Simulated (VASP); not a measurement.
# MoN2 (R3m) in VASP: a series of runs, part 2 of 2

VASP 6.6.1.

**3. Relaxation of cell and atoms, PBE+D3(BJ)**

This run uses another cell than the first one, of 10.40 Å³/atom, 0.832 times its volume.

File INCAR:

```
  ALGO = Fast
  EDIFF = 1E-7
  EDIFFG = -0.002
  ENCUT = 520
  GGA = PE
  IBRION = 2
  ISIF = 3
  ISMEAR = 0
  IVDW = 12
  LASPH = T
  LCHARG = F
  LREAL = F
  LWAVE = F
  NELM = 80
  NSW = 80
  PREC = Accurate
  SIGMA = 0.02
```

File KPOINTS:

```
k-points
0
Gamma
  3 3 3
```

File POSCAR:

```
MoN2                                    
1.0
    1.5434901798      0.8911344672      3.7795314061
   -1.5434901798      0.8911344672      3.7795314061
    0.0000000000     -1.7822689423      3.7795314056
  Mo              N             
     1     2
Direct
     0.0101655776400847    0.0101655776400847    0.0101655776391266
     0.2359141544579232    0.2359141544579232    0.2359141544585425
     0.4139202679019957    0.4139202679019957    0.4139202679023347
```

Potentials or basis: VASP PAW PBE potentials, release 64 (Mo_sv, N).

Started as:

```
$ cat potpaw_PBE.64/Mo_sv/POTCAR potpaw_PBE.64/N/POTCAR > POTCAR
$ mpirun -np 1 vasp_std > vasp.out
```

It took 29 s on 1 thread of AMD EPYC 9R45 (Zen 5), shared host; peak memory 0.15 GiB.

It converged, with:

| Property | Result |
| --- | --- |
| Free energy | -27.4782 eV |
| Relaxed volume | 10.41 Å³/atom |
| Relaxed cell | a = 4.176 Å, b = 4.176 Å, c = 4.176 Å, α = 43.42°, β = 43.42°, γ = 43.42° |
| Space group after relaxing (to 0.05 Å) | R3m (No. 160) |
| Energy gained by relaxing | 0.0 meV/atom |
| Ionic steps | 10 |
| Pressure after relaxing | 0.0 GPa |
| Band gap on the k mesh | none (metal or under the smearing width) |
| Dispersion energy per atom | -0.307 eV |

The path:
```
step  energy change (eV)  largest force (eV/Å)  pressure (GPa)  volume (Å³)
   1              0.0000                0.0009            0.42        31.19
   2              0.0001                0.0468           -0.80        31.31
   3             -0.0001                0.0194           -0.08        31.24
   4             -0.0001                0.0164            0.03        31.23
   5             -0.0001                0.0060            0.00        31.24
   6             -0.0001                0.0057           -0.01        31.24
   7             -0.0001                0.0030           -0.01        31.23
   8             -0.0001                0.0052           -0.02        31.23
   9             -0.0001                0.0041           -0.02        31.23
  10             -0.0001                0.0012            0.01        31.23
```

Final structure:
```yaml
crystal:
  lattice:
    - [1.54501, 0.89201, 3.77628]
    - [-1.54501, 0.89201, 3.77628]
    - [0.00000, -1.78402, 3.77628]
  atoms:
    - { symbol: Mo, position: [0.01022, 0.01022, 0.01022] }
    - { symbol: N, position: [0.23588, 0.23588, 0.23588] }
    - { symbol: N, position: [0.41391, 0.41391, 0.41391] }
```

Levels at points of the mesh, in eV from the Fermi level:
```tsv
k point	band 8	band 9	band 10	band 11	band 12	band 13	band 14	band 15	band 16
(0.00, 0.00, 0.00)	-6.38	-6.38	-3.45	-3.45	1.94	2.43	2.60	2.60	4.96
```

Caveat: the k mesh is coarse (spacing up to 0.80 Å⁻¹), so the values aren't converged; pairwise dispersion overbinds metals, which lowers pressure and volume.

**4. Relaxation of shape and atoms at fixed volume, PBE+D3(BJ)**

This run uses another cell than the first one, of 10.41 Å³/atom, 0.833 times its volume.

Changes to INCAR since step 3:

```diff
@@ -6,3 +6,3 @@
   IBRION = 2
-  ISIF = 3
+  ISIF = 4
   ISMEAR = 0
```

KPOINTS is that of step 3.

File POSCAR:

```
MoN2                                    
1.0
    1.5450091518      0.8920114461      3.7762771386
   -1.5450091518      0.8920114461      3.7762771386
   -0.0000000000     -1.7840229001      3.7762771381
  Mo              N             
     1     2
Direct
     0.0102158428217299    0.0102158428217299    0.0102158428207706
     0.2358763156770693    0.2358763156770693    0.2358763156776875
     0.4139078415012044    0.4139078415012044    0.4139078415015455
```

Started as:

```
$ cat potpaw_PBE.64/Mo_sv/POTCAR potpaw_PBE.64/N/POTCAR > POTCAR
$ mpirun -np 1 vasp_std > vasp.out
```

It took 6.4 s on 1 thread of AMD EPYC 9R45 (Zen 5), shared host; peak memory 0.15 GiB.

It converged, with:

```yaml
Free_energy: -27.4783 eV
Pressure_after_relaxing: 0.0 GPa
Band_gap_on_the_k_mesh: none (metal or under the smearing width)
Dispersion_energy_per_atom: -0.307 eV
```

Final structure:
```
CELL_PARAMETERS angstrom
1.54501 0.89201 3.77628
-1.54501 0.89201 3.77628
0.00000 -1.78402 3.77628
ATOMIC_POSITIONS crystal
Mo 0.01022 0.01022 0.01022
N 0.23588 0.23588 0.23588
N 0.41391 0.41391 0.41391
```

Levels at points of the mesh, in eV from the Fermi level:
| k point | band 10 | band 11 | band 12 | band 13 | band 14 | band 15 |
| --- | --- | --- | --- | --- | --- | --- |
| (0.00, 0.00, 0.00) | -3.45 | -3.45 | 1.94 | 2.43 | 2.60 | 2.61 |

Caveat: the k mesh is coarse (spacing up to 0.80 Å⁻¹), so the values aren't converged; the relaxation stopped at its first step, so nothing moved; pairwise dispersion overbinds metals, which lowers pressure and volume.

**5. Relaxation of shape and atoms at fixed volume, PBE+D3(BJ) (a relaxed cell with its volume scaled by 0.97)**

INCAR is that of step 4.

KPOINTS is that of step 4.

File POSCAR:

```
MoN2                                    
1.0
    1.5294019317      0.8830006134      3.7381303170
   -1.5294019317      0.8830006134      3.7381303170
   -0.0000000000     -1.7660012346      3.7381303165
  Mo              N             
     1     2
Direct
     0.0102158428217299    0.0102158428217299    0.0102158428207706
     0.2358763156770693    0.2358763156770693    0.2358763156776875
     0.4139078415012044    0.4139078415012044    0.4139078415015455
```

Started as:

```
$ cat potpaw_PBE.64/Mo_sv/POTCAR potpaw_PBE.64/N/POTCAR > POTCAR
$ mpirun -np 1 vasp_std > vasp.out
```

Wall time 23 s (1 thread of AMD EPYC 9R45 (Zen 5), shared host); peak memory 0.15 GiB.

It converged, with:

* Free energy: -27.4614 eV
* Energy gained by relaxing: 3.4 meV/atom
* Ionic steps: 7
* Pressure after relaxing: 5.6 GPa
* Band gap on the k mesh: none (metal or under the smearing width)
* Dispersion energy per atom: -0.317 eV

Step by step:
```
step  energy change (eV)  largest force (eV/Å)  pressure (GPa)  volume (Å³)
   1              0.0000                0.4744            9.13        30.29
   2             -0.0082                0.2286            5.66        30.29
   3             -0.0085                0.1755            6.18        30.29
   4             -0.0103                0.0182            5.60        30.29
   5             -0.0103                0.0149            5.61        30.29
   6             -0.0103                0.0100            5.59        30.29
   7             -0.0103                0.0011            5.60        30.29
```

Final structure:
```
Mo N
1.0
     1.53693    0.88734    3.70162
    -1.53693    0.88734    3.70162
     0.00000   -1.77469    3.70162
Mo N
1 2
Direct
  0.01036 0.01036 0.01036
  0.23405 0.23405 0.23405
  0.41559 0.41559 0.41559
```

Levels at points of the mesh, in eV from the Fermi level:
```
           k point  band 8  band 9  band 10  band 11  band 12  band 13  band 14  band 15  band 16
(0.00, 0.00, 0.00)   -6.46   -6.46    -3.63    -3.63     2.02     2.37     2.61     2.61     5.01
```

Caveat: the k mesh is coarse (spacing up to 0.81 Å⁻¹), so the values aren't converged; pairwise dispersion overbinds metals, which lowers pressure and volume.

**6. Relaxation of shape and atoms at fixed volume, PBE+D3(BJ) (a relaxed cell with its volume scaled by 1.03)**

INCAR is that of step 5.

KPOINTS is that of step 5.

File POSCAR:

```
MoN2                                    
1.0
    1.5603072670      0.9008438170      3.8136684529
   -1.5603072670      0.9008438170      3.8136684529
   -0.0000000000     -1.8016876419      3.8136684524
  Mo              N             
     1     2
Direct
     0.0102158428217299    0.0102158428217299    0.0102158428207706
     0.2358763156770693    0.2358763156770693    0.2358763156776875
     0.4139078415012044    0.4139078415012044    0.4139078415015455
```

Potentials or basis: VASP PAW PBE potentials, release 64 (Mo_sv, N).

Started as:

```
$ cat potpaw_PBE.64/Mo_sv/POTCAR potpaw_PBE.64/N/POTCAR > POTCAR
$ mpirun -np 1 vasp_std > vasp.out
```

Run time: 24 s. Hardware: 1 thread of AMD EPYC 9R45 (Zen 5), shared host; peak memory 0.15 GiB.

The run converged. Its results:

* Free energy: -27.4664 eV
* Energy gained by relaxing: 3.4 meV/atom
* Ionic steps: 7
* Pressure after relaxing: -4.2 GPa
* Band gap on the k mesh: none (metal or under the smearing width)
* Dispersion energy per atom: -0.298 eV

Step by step:
| step | energy change (eV) | largest force (eV/Å) | pressure (GPa) | volume (Å³) |
| --- | --- | --- | --- | --- |
| 1 | 0.0000 | 0.4256 | -7.77 | 32.16 |
| 2 | -0.0079 | 0.2042 | -4.99 | 32.16 |
| 3 | -0.0079 | 0.1892 | -5.12 | 32.16 |
| 4 | -0.0103 | 0.0208 | -4.35 | 32.16 |
| 5 | -0.0103 | 0.0201 | -4.22 | 32.16 |
| 6 | -0.0103 | 0.0123 | -4.25 | 32.16 |
| 7 | -0.0103 | 0.0013 | -4.24 | 32.16 |

Final structure:
```
CELL_PARAMETERS angstrom
1.55154 0.89578 3.85690
-1.55154 0.89578 3.85690
0.00000 -1.79156 3.85690
ATOMIC_POSITIONS crystal
Mo 0.00992 0.00992 0.00992
N 0.23789 0.23789 0.23789
N 0.41219 0.41219 0.41219
```

Levels at points of the mesh, in eV from the Fermi level:
```csv
k point,band 9,band 10,band 11,band 12,band 13,band 14,band 15,band 16
"(0.00, 0.00, 0.00)",-6.31,-3.30,-3.30,1.84,2.51,2.61,2.61,4.87
```

Caveat: the k mesh is coarse (spacing up to 0.80 Å⁻¹), so the values aren't converged; pairwise dispersion overbinds metals, which lowers pressure and volume.

**7. The runs side by side**

| task | cell | gap on the mesh (eV) | pressure (GPa) |
| --- | --- | --- | --- |
| relaxation of cell and atoms | relaxed | none | 0.0 |
| relaxation of shape and atoms at fixed volume | relaxed at fixed volume | none | 0.0 |
| relaxation of shape and atoms at fixed volume | relaxed at fixed volume from: a relaxed cell with its volume scaled by 0.97 | none | 5.6 |
| relaxation of shape and atoms at fixed volume | relaxed at fixed volume from: a relaxed cell with its volume scaled by 1.03 | none | -4.2 |

Alike in all rows: level PBE+D3(BJ); potentials or basis VASP PAW PBE potentials, release 64 (Mo_sv, N); no spin polarisation; k mesh 3 × 3 × 3; cutoff (eV) 520; smearing gaussian 0.02 eV; the mesh is coarse, so values aren't converged.

Caveats: all runs use coarse meshes; pairwise dispersion overbinds metals, which lowers pressure and volume; the relaxation stopped at its first step, so nothing moved (some runs).

Total energies depend on the potentials used, so only differences within one code and one set of settings carry meaning.
